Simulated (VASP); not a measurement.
Computed with AM05 GGA, VASP's PBE PAW potentials (set 64) (plane waves; VASP).

Input for VASP

### POSCAR
```
TiN
1
   -0.0000000000     2.1011508803     2.1011508803
    2.1011508803    -0.0000000000     2.1011508803
    2.1011508803     2.1011508803    -0.0000000000
Ti N
1 1
Direct
  0.0000000000   0.0000000000   0.0000000000
  0.5000000000   0.5000000000   0.5000000000
```

### KPOINTS
```
Automatic
0
G
 13 13 13
```

INCAR:
```
# general
SYSTEM =TiN
PREC   =Accurate
ENCUT  =520   # plane-wave cut-off (eV)
LREAL  =F   # projection in real space or not
LASPH  =T   # aspherical one-centre terms

# electronic loop
EDIFF  =1E-6   # SCF stop (eV)
NELM   =100   # most electronic steps
ALGO   =Normal   # blocked Davidson
LMAXMIX=4

# smearing
ISMEAR =1
SIGMA  =0.1   # width (eV)

# functional
GGA    =AM

# ions
IBRION =2
NSW    =60
ISIF   =3   # ions, shape and volume
EDIFFG =-0.01   # ionic stop

# output
LWAVE  =F
LCHARG =F
```

POTCAR, in this order: Ti_sv N (PBE.64 set). Program: vasp_std.

Output

File OSZICAR:
```
       N       E                     dE             d eps       ncg     rms          rms(c)
DAV:   1     0.143541247157E+03    0.14354E+03   -0.89099E+03  2016   0.169E+03
DAV:   2    -0.121974140413E+02   -0.15574E+03   -0.14872E+03  2144   0.422E+02
DAV:   3    -0.245728842920E+02   -0.12375E+02   -0.12108E+02  2472   0.115E+02
DAV:   4    -0.251471631698E+02   -0.57428E+00   -0.57018E+00  2740   0.242E+01
DAV:   5    -0.251662603711E+02   -0.19097E-01   -0.19095E-01  2632   0.385E+00    0.193E+01
DAV:   6    -0.205767376200E+02    0.45895E+01   -0.28914E+01  2440   0.715E+01    0.676E+00
DAV:   7    -0.203232057943E+02    0.25353E+00   -0.28959E+00  2360   0.222E+01    0.516E+00
DAV:   8    -0.203887805654E+02   -0.65575E-01   -0.10618E+00  2168   0.149E+01    0.426E+00
DAV:   9    -0.202928386381E+02    0.95942E-01   -0.26132E-01  2148   0.811E+00    0.961E-01
DAV:  10    -0.202928028384E+02    0.35800E-04   -0.81388E-02  2196   0.427E+00    0.803E-01
DAV:  11    -0.202895122879E+02    0.32906E-02   -0.13836E-02  2104   0.177E+00    0.108E-01
DAV:  12    -0.202894617525E+02    0.50535E-04   -0.92922E-04  3128   0.449E-01    0.399E-02
DAV:  13    -0.202894603519E+02    0.14006E-05   -0.97432E-05  2436   0.144E-01    0.853E-03
DAV:  14    -0.202894602212E+02    0.13072E-06   -0.34790E-06  2212   0.212E-02
   1 F= -.20289460E+02 E0= -.20289199E+02  d E =-.202895E+02
       N       E                     dE             d eps       ncg     rms          rms(c)
DAV:   1    -0.202898235710E+02   -0.36322E-03   -0.98246E-03  2028   0.164E+00    0.195E-01
DAV:   2    -0.202894691921E+02    0.35438E-03   -0.13760E-03  2136   0.615E-01    0.534E-02
DAV:   3    -0.202894263561E+02    0.42836E-04   -0.25899E-04  2408   0.147E-01    0.187E-02
DAV:   4    -0.202894277986E+02   -0.14425E-05   -0.73491E-05  2152   0.100E-01    0.125E-02
DAV:   5    -0.202894337804E+02   -0.59817E-05   -0.10553E-05  3016   0.323E-02    0.803E-03
DAV:   6    -0.202894349309E+02   -0.11505E-05   -0.72523E-07  1116   0.823E-03    0.792E-03
DAV:   7    -0.202894392098E+02   -0.42789E-05   -0.63876E-06  2168   0.224E-02    0.203E-03
DAV:   8    -0.202894391709E+02    0.38862E-07   -0.10112E-06  1492   0.862E-03
   2 F= -.20289439E+02 E0= -.20289177E+02  d E =0.210503E-04
       N       E                     dE             d eps       ncg     rms          rms(c)
DAV:   1    -0.202896681243E+02   -0.22891E-03   -0.53768E-03  2024   0.121E+00    0.142E-01
DAV:   2    -0.202894800493E+02    0.18807E-03   -0.74350E-04  2120   0.451E-01    0.387E-02
DAV:   3    -0.202894573189E+02    0.22730E-04   -0.14010E-04  2388   0.108E-01    0.134E-02
DAV:   4    -0.202894586245E+02   -0.13056E-05   -0.39418E-05  2176   0.733E-02    0.934E-03
DAV:   5    -0.202894610859E+02   -0.24614E-05   -0.55564E-06  2784   0.234E-02    0.608E-03
DAV:   6    -0.202894616714E+02   -0.58555E-06   -0.52696E-07  1028   0.698E-03
   3 F= -.20289462E+02 E0= -.20289200E+02  d E =-.145024E-05
```

### OUTCAR
```
------------------------ aborting loop because EDIFF is reached ----------------------------------------
  FORCE on cell =-STRESS in cart. coord.  units (eV):
  Direction    XX          YY          ZZ          XY          YZ          ZX
  --------------------------------------------------------------------------------------
  Total        0.0131780      0.0131780      0.0131780      0.0000000      0.0000000      0.0000000
  in kB        1.1384979      1.1384979      1.1384979      0.0000000      0.0000000      0.0000000
  external PRESSURE =       1.1384979 kB  Pullay stress =       0.0000000 kB
  volume of cell :       18.55
      direct lattice vectors                 reciprocal lattice vectors
     0.000000000  2.100870791  2.100870791    -0.237996550  0.237996550  0.237996550
     2.100870791 -0.000000000  2.100870791     0.237996550 -0.237996550  0.237996550
     2.100870791  2.100870791  0.000000000     0.237996550  0.237996550 -0.237996550
 POSITION                                       TOTAL-FORCE (eV/Angst)
 -----------------------------------------------------------------------------------
      0.00000      0.00000      0.00000        -0.000000     -0.000000      0.000000
      2.10087      2.10087      2.10087         0.000000      0.000000     -0.000000
 -----------------------------------------------------------------------------------
    total drift:                                0.000000     -0.000000     -0.000000
  FREE ENERGIE OF THE ION-ELECTRON SYSTEM (eV)
  ---------------------------------------------------
  free  energy   TOTEN  =       -20.2894616714 eV

  energy  without entropy=      -20.2886771930  energy(sigma->0) =      -20.28920018

 reached required accuracy - stopping structural energy minimisation
```
(Selected blocks of OUTCAR.)

File CONTCAR:
```
TiN
   1.00000000000000
     0.0000000000000000    2.1008707913901428    2.1008707913901428
     2.1008707913901428   -0.0000000000000000    2.1008707913901428
     2.1008707913901428    2.1008707913901428    0.0000000000000000
  Ti              N
     1     1
Direct
     0.0000000000000000    0.0000000000000000    0.0000000000000000
     0.5000000000000000    0.5000000000000000    0.5000000000000000
```

The compound is TiN in the rock salt structure. This run relaxes it. Symmetry was kept, so distortions that lower it aren't found. The start is the result of an earlier pass. The electron count is odd and the run is not spin-polarised, which forces a metal.
